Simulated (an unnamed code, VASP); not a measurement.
**Al3Ga5As8 in two plane-wave programs**

One calculation is typed for both programs; each brings its own data sets. How far apart do they land? The cell is taken from a series of runs on this material, whose earlier steps may have relaxed, scaled, displaced or heated it; both programs get it as it stands.

Calculated with the unnamed code; plane waves, with VASP 6.6.1 beside it; r2SCAN.

## Step 1: Starting point

Symmetry: R3m, No. 160, trigonal system. Conventional cell: a = 7.998 Å, b = 7.998 Å, c = 19.592 Å, α = 90.00°, β = 90.00°, γ = 120.00°. As has 4 Ga at 2.45 Å nearest. Nearest to As lie 3 Ga at 2.45 Å and 1 Al at 2.45 Å. Nearest to As lie 2 Ga at 2.45 Å and 2 Al at 2.45 Å. Nearest to As lie 3 Al at 2.45 Å and 1 Ga at 2.45 Å. Nearest to Ga lie 4 As at 2.45 Å. Ga has 4 As at 2.45 Å nearest. Farther neighbours are not listed.

## Step 2: VASP: relaxation of cell and atoms, r2SCAN

The relaxed volume is the usual yardstick between codes: in a stiff, nearly cubic crystal its relative difference is about their pressure difference at one cell divided by the bulk modulus.

Lines of VASP's logs that name or quote its potential files are left out.

The input, INCAR:

```
SYSTEM = Al3Ga5As8
PREC = Accurate
ENCUT = 550
EDIFF = 1E-07
NELM = 120
ISMEAR = -1
SIGMA = 0.02
LREAL = .FALSE.
ALGO = Normal
METAGGA = R2SCAN
LASPH = .TRUE.
NBANDS = 73
LORBIT = 11
LWAVE = .FALSE.
LCHARG = .FALSE.
ISIF = 3
IBRION = 2
NSW = 80
EDIFFG = -0.005
GGA_COMPAT = .FALSE.
NELMIN = 4
EFERMI = MIDGAP
LMIXTAU = .TRUE.
KPAR = 4
```

The input, POSCAR:

```
Al3Ga5As8
1.0
    0.0000000000      5.6556250000      5.6556250000
    5.6556250000      0.0000000000      5.6556250000
    5.6556250000      5.6556250000      0.0000000000
As Ga Al
8 5 3
Direct
    0.3750000000      0.3750000000      0.3750000000
    0.3750000000      0.3750000000      0.8750000000
    0.3750000000      0.8750000000      0.3750000000
    0.3750000000      0.8750000000      0.8750000000
    0.8750000000      0.3750000000      0.3750000000
    0.8750000000      0.3750000000      0.8750000000
    0.8750000000      0.8750000000      0.3750000000
    0.8750000000      0.8750000000      0.8750000000
    0.0000000000      0.5000000000      0.5000000000
    0.5000000000      0.0000000000      0.0000000000
    0.5000000000      0.0000000000      0.5000000000
    0.5000000000      0.5000000000      0.0000000000
    0.5000000000      0.5000000000      0.5000000000
    0.0000000000      0.0000000000      0.0000000000
    0.0000000000      0.0000000000      0.5000000000
    0.0000000000      0.5000000000      0.0000000000
```

The input, KPOINTS:

```
Automatic mesh
0
Gamma
4 4 4
0 0 0
```

PAW data sets: As, Ga_d and Al (PBE family, release 64).

Command:

```
mpirun -np 4 vasp_std
```

Numbers of over 12 decimals in the logs are rounded to 6 here.

What it wrote:

```text
[banner, memory and clock lines left out]
running    4 mpi-ranks, on    1 nodes
 distrk:  each k-point on    1 cores,    4 groups
 distr:  one band on    1 cores,    1 groups

 POSCAR found type information on POSCAR AsGaAl
 POSCAR found :  3 types and      16 ions
|                                                                             |
|               ----> ADVICE to this user running VASP <----                  |
|                                                                             |
|     You enforced a specific xc type in the INCAR file but a different       |
|     [... a line on the potential file left out ...]
|     I HOPE YOU KNOW WHAT YOU ARE DOING!                                     |
|                                                                             |

 LDA part: xc-table for (None), standard interpolation
 POSCAR, INCAR and KPOINTS ok, starting setup
 FFT: planning ... GRIDC
 FFT: planning ... GRID_SOFT
 FFT: planning ... GRID
 WAVECAR not read
 entering main loop
       N       E                     dE             d eps       ncg     rms          rms(c)
DAV:   1     0.962155178284E+03    0.96216E+03   -0.49586E+04  2084   0.202E+03
DAV:   2    -0.256953853841E+01   -0.96472E+03   -0.91427E+03  2098   0.603E+02
DAV:   3    -0.200165539531E+03   -0.19760E+03   -0.18814E+03  2236   0.184E+02
DAV:   4    -0.216779968816E+03   -0.16614E+02   -0.16415E+02  2394   0.524E+01
DAV:   5    -0.217380220924E+03   -0.60025E+00   -0.59854E+00  2610   0.106E+01    0.106E+01
DAV:   6    -0.208891211833E+03    0.84890E+01   -0.48380E+00  2720   0.178E+01    0.592E+00
DAV:   7    -0.199901563349E+03    0.89896E+01   -0.22990E+00  2104   0.689E+00    0.266E+00
DAV:   8    -0.203202363115E+03   -0.33008E+01   -0.27816E+00  2087   0.641E+00    0.960E-01
DAV:   9    -0.202846593846E+03    0.35577E+00   -0.37902E-01  2185   0.341E+00    0.805E-01
DAV:  10    -0.203075125267E+03   -0.22853E+00   -0.12354E-01  2114   0.249E+00    0.391E-01
DAV:  11    -0.203281443860E+03   -0.20632E+00   -0.20816E-01  2047   0.250E+00    0.163E-01
DAV:  12    -0.203293223793E+03   -0.11780E-01   -0.23631E-02  2235   0.986E-01    0.180E-01
DAV:  13    -0.203293036744E+03    0.18705E-03   -0.12998E-03  2286   0.257E-01    0.160E-01
DAV:  14    -0.203295210382E+03   -0.21736E-02   -0.18302E-03  2130   0.441E-01    0.773E-02
[...]
DAV:  18    -0.203295230727E+03    0.45494E-04   -0.23009E-05  2106   0.434E-02    0.346E-02
DAV:  19    -0.203295366052E+03   -0.13532E-03   -0.49388E-05  2144   0.739E-02    0.206E-02
DAV:  20    -0.203295368090E+03   -0.20385E-05   -0.48538E-05  2104   0.367E-02    0.987E-03
DAV:  21    -0.203295366156E+03    0.19342E-05   -0.48311E-06  2739   0.130E-02    0.616E-03
DAV:  22    -0.203295368021E+03   -0.18649E-05   -0.74927E-07  2217   0.788E-03    0.420E-03
DAV:  23    -0.203295373243E+03   -0.52226E-05   -0.96269E-06  2065   0.228E-02    0.129E-03
DAV:  24    -0.203295375285E+03   -0.20420E-05   -0.15523E-06  2251   0.733E-03    0.809E-04
DAV:  25    -0.203295375378E+03   -0.92648E-07   -0.13871E-07  1411   0.304E-03
   1 F= -.20329538E+03 E0= -.20329538E+03  d E =-.203295E+03
[...]
2 F= -.20330102E+03 E0= -.20330102E+03  d E =-.564856E-02
[...]
3 F= -.20330295E+03 E0= -.20330295E+03  d E =-.757125E-02
[...]
4 F= -.20330294E+03 E0= -.20330294E+03  d E =-.756380E-02
[...]
5 F= -.20330346E+03 E0= -.20330346E+03  d E =-.518716E-03
[...]
6 F= -.20330358E+03 E0= -.20330358E+03  d E =-.640611E-03
 curvature:  -0.84 expect dE=-0.640E-05 dE for cont linesearch -0.204E-05
 ZBRENT: extrapolating
 opt :   1.6580  next Energy=  -203.303582 (dE=-0.643E-03)
 bond charge predicted
       N       E                     dE             d eps       ncg     rms          rms(c)
DAV:   1    -0.203303580429E+03   -0.54304E-06   -0.37881E-04  2219   0.752E-02    0.523E-03
DAV:   2    -0.203303582336E+03   -0.19073E-05   -0.16057E-05  2528   0.213E-02    0.282E-03
DAV:   3    -0.203303582456E+03   -0.11985E-06   -0.15722E-06  2718   0.657E-03    0.145E-03
DAV:   4    -0.203303582663E+03   -0.20657E-06   -0.16693E-07  1401   0.436E-03    0.659E-04
DAV:   5    -0.203303582409E+03    0.25342E-06   -0.13482E-07  1325   0.220E-03    0.178E-04
DAV:   6    -0.203303582533E+03   -0.12433E-06   -0.41223E-08  1208   0.214E-03    0.117E-04
DAV:   7    -0.203303582425E+03    0.10862E-06   -0.12764E-08  1153   0.109E-03    0.674E-05
DAV:   8    -0.203303582407E+03    0.17542E-07   -0.47776E-09  1113   0.730E-04
   7 F= -.20330358E+03 E0= -.20330358E+03  d E =-.643228E-03
 curvature:  -0.85 expect dE=-0.477E-05 dE for cont linesearch -0.177E-08
 trial: gam= 0.00369 g(F)=  0.491E-05 g(S)=  0.689E-06 ort = 0.128E-05 (trialstep = 0.108E+01)
 search vector abs. value=  0.562E-05
 reached required accuracy - stopping structural energy minimisation
```

Parts of OUTCAR (step 2):

```text
ion  position               nearest neighbor table
   1  0.375  0.375  0.375-   9 2.45  11 2.45  12 2.45  13 2.45
   2  0.375  0.375  0.875-  10 2.45  12 2.45  13 2.45  16 2.45
   3  0.375  0.875  0.375-  10 2.45  11 2.45  13 2.45  15 2.45
   4  0.375  0.875  0.875-  10 2.45  11 2.45  12 2.45  14 2.45
   5  0.875  0.375  0.375-   9 2.45  13 2.45  15 2.45  16 2.45
   6  0.875  0.375  0.875-   9 2.45  12 2.45  14 2.45  16 2.45
   7  0.875  0.875  0.375-   9 2.45  11 2.45  14 2.45  15 2.45
   8  0.875  0.875  0.875-  10 2.45  14 2.45  15 2.45  16 2.45
   9  0.000  0.500  0.500-   1 2.45   5 2.45   6 2.45   7 2.45
  10  0.500  0.000  0.000-   2 2.45   3 2.45   4 2.45   8 2.45
  11  0.500  0.000  0.500-   1 2.45   3 2.45   4 2.45   7 2.45
  12  0.500  0.500  0.000-   1 2.45   2 2.45   4 2.45   6 2.45
  13  0.500  0.500  0.500-   1 2.45   2 2.45   3 2.45   5 2.45
  14  0.000  0.000  0.000-   4 2.45   6 2.45   7 2.45   8 2.45
  15  0.000  0.000  0.500-   3 2.45   5 2.45   7 2.45   8 2.45
  16  0.000  0.500  0.000-   2 2.45   5 2.45   6 2.45   8 2.45

  LATTYP: Found a face centered cubic cell.
 ALAT       =    11.3112500000

 Subroutine GETGRP returns: Found  6 space group operations
 (whereof  2 operations were pure point group operations)

The static configuration has the point symmetry C_1h.
 The point group associated with its full space group is C_3v.

 Found     13 irreducible k-points:

   k-points           NKPTS =     13   k-points in BZ     NKDIM =     13   number of bands    NBANDS=     73

   dimension x,y,z NGX =    64 NGY =   64 NGZ =   64
   dimension x,y,z NGXF=   128 NGYF=  128 NGZF=  128

   ENCUT  =  550.0 eV  40.42 Ry    6.36 a.u.  15.29 15.29 15.29*2*pi/ulx,y,z

   NELECT =     114.0000    total number of electrons

 k-points in reciprocal lattice and weights: Automatic mesh
   0.00000000  0.00000000  0.00000000       0.016
   0.25000000  0.00000000  0.00000000       0.031
   0.00000000  0.25000000  0.00000000       0.094
   0.50000000  0.00000000  0.00000000       0.016
   0.00000000  0.50000000  0.00000000       0.047
   0.25000000  0.25000000  0.00000000       0.094
   0.50000000  0.25000000  0.00000000       0.094
   0.00000000  0.50000000  0.25000000       0.188
   0.25000000  0.00000000  0.50000000       0.094
  -0.25000000  0.25000000  0.00000000       0.094
   0.00000000 -0.25000000  0.25000000       0.094
   0.50000000  0.50000000  0.00000000       0.047
  -0.25000000  0.50000000  0.25000000       0.094

 average (electrostatic) potential at core
       1 -54.8091       2 -54.7147       3 -54.7147       4 -54.7147       5 -54.6217
       6 -54.6217       7 -54.6217       8 -54.5328       9 -71.1804      10 -71.1807
      11 -71.1662      12 -71.1662      13 -71.1662      14 -79.5358      15 -79.5358
      16 -79.5358

 E-fermi :   4.2197

 k-point     1 :       0.0000    0.0000    0.0000
  band No.  band energies     occupation
    ...
     53       2.5740      2.00000
     54       2.5741      2.00000
     55       3.5833      2.00000
     56       3.5974      2.00000
     57       3.5974      2.00000
     58       4.8420      0.00000
     59       5.0014      0.00000
     60       5.2653      0.00000
     61       5.2653      0.00000
     62       5.3520      0.00000
    ...

 k-point     2 :       0.2500    0.0000    0.0000
  band No.  band energies     occupation
    ...
     53       2.2565      2.00000
     54       2.6440      2.00000
     55       2.6440      2.00000
     56       3.3971      2.00000
     57       3.3971      2.00000
     58       5.3341      0.00000
     59       5.5562      0.00000
     60       5.7103      0.00000
     61       5.7103      0.00000
     62       5.9866      0.00000
    ...

 k-point     3 :       0.0000    0.2500    0.0000
  band No.  band energies     occupation
    ...
     53       2.2580      2.00000
     54       2.6590      2.00000
     55       2.6608      2.00000
     56       3.3837      2.00000
     57       3.3874      2.00000
     58       5.3786      0.00000
     59       5.5663      0.00000
     60       5.6741      0.00000
     61       5.7047      0.00000
     62       5.8723      0.00000
    ...

  Total       -0.0027908     -0.0027908     -0.0027908      0.0058456     -0.0058456      0.0058456
  in kB       -0.0122465     -0.0122465     -0.0122465      0.0256511     -0.0256511      0.0256511
  external PRESSURE =      -0.0122465 kB  Pullay stress =       0.0000000 kB

  energy-cutoff  :      550.00
  volume of cell :      365.12
      direct lattice vectors                 reciprocal lattice vectors
     0.000270480  5.672701551  5.672701551    -0.088143527  0.088143527  0.088143527
     5.672972031 -0.000000000  5.672972031     0.088139324 -0.088139324  0.088135122
     5.672972031  5.672972031 -0.000000000     0.088139324  0.088135122 -0.088139324

 POSITION                                       TOTAL-FORCE (eV/Angst)
 -----------------------------------------------------------------------------------
      4.25479      4.25467      4.25467        -0.000955      0.000955      0.000955
      7.09342      7.08901      4.25255        -0.000387      0.000387     -0.000951
      7.09342      4.25255      7.08901        -0.000387     -0.000951      0.000387
      9.92988      7.08901      7.08901         0.000951      0.000387      0.000387
      4.24974      7.09097      7.09097         0.000405      0.002532      0.002532
      7.09146      9.93269      7.09097        -0.002532     -0.000405      0.002532
      7.09146      7.09097      9.93269        -0.002532      0.002532     -0.000405
      9.92485      9.93056      9.93056         0.002562     -0.002562     -0.002562
      5.67535      8.50708      8.50708         0.002562     -0.002562     -0.002562
     11.34395      8.51145      8.51145         0.000196     -0.000196     -0.000196
      8.50724      5.67519      8.50934        -0.001021      0.001021     -0.001265
      8.50724      8.50934      5.67519        -0.001021     -0.001265      0.001021
      5.67309      5.67519      5.67519         0.001265      0.001021      0.001021
     11.34617     11.34225     11.34225         0.001361      0.000235      0.000235
      8.51315      8.50923     11.34225        -0.000235     -0.001361      0.000235
      8.51315     11.34225      8.50923        -0.000235      0.000235     -0.001361
 -----------------------------------------------------------------------------------
    total drift:                               -0.002537      0.002540      0.002539

  FREE ENERGIE OF THE ION-ELECTRON SYSTEM (eV)
  ---------------------------------------------------
  free  energy   TOTEN  =      -203.3035824073 eV

  energy  without entropy=     -203.3035824073  energy(sigma->0) =     -203.30358241

 reached required accuracy - stopping structural energy minimisation

 total charge
# of ion       s       p       d       tot
------------------------------------------
    1        1.204   1.631   0.031   2.866
    2        1.200   1.657   0.030   2.887
    3        1.200   1.657   0.030   2.887
    4        1.200   1.657   0.030   2.887
    5        1.195   1.684   0.028   2.907
    6        1.195   1.684   0.028   2.907
    7        1.195   1.684   0.028   2.907
    8        1.192   1.711   0.027   2.929
    9        0.844   0.778   9.998  11.620
   10        0.844   0.778   9.998  11.620
   11        0.845   0.781   9.998  11.624
   12        0.845   0.781   9.998  11.624
   13        0.845   0.781   9.998  11.624
   14        0.401   0.380   0.000   0.781
   15        0.401   0.380   0.000   0.781
   16        0.401   0.380   0.000   0.781
--------------------------------------------------
tot         15.007  18.404  50.221  83.632

[... 3 further parts left out ...]
```

The run keeps the 6 symmetry operations of its start, so it cannot find a distortion of lower symmetry.

[end of part 1 of 2]

[Lines on the potential files, build, host, timing and source positions are cut from VASP's logs without a mark.]

[Logs are printed without paths, hosts, clocks, repeated set-up lines and the standing remarks that a program may print on its own settings, such as how far it seeks lower states.]

[Hosts, paths, dates, database ids (printed as entryN), source tags and the programs' standing remarks are cut or masked in the printed files.]

[VASP runs that did not converge can be left out without a line of their own.]
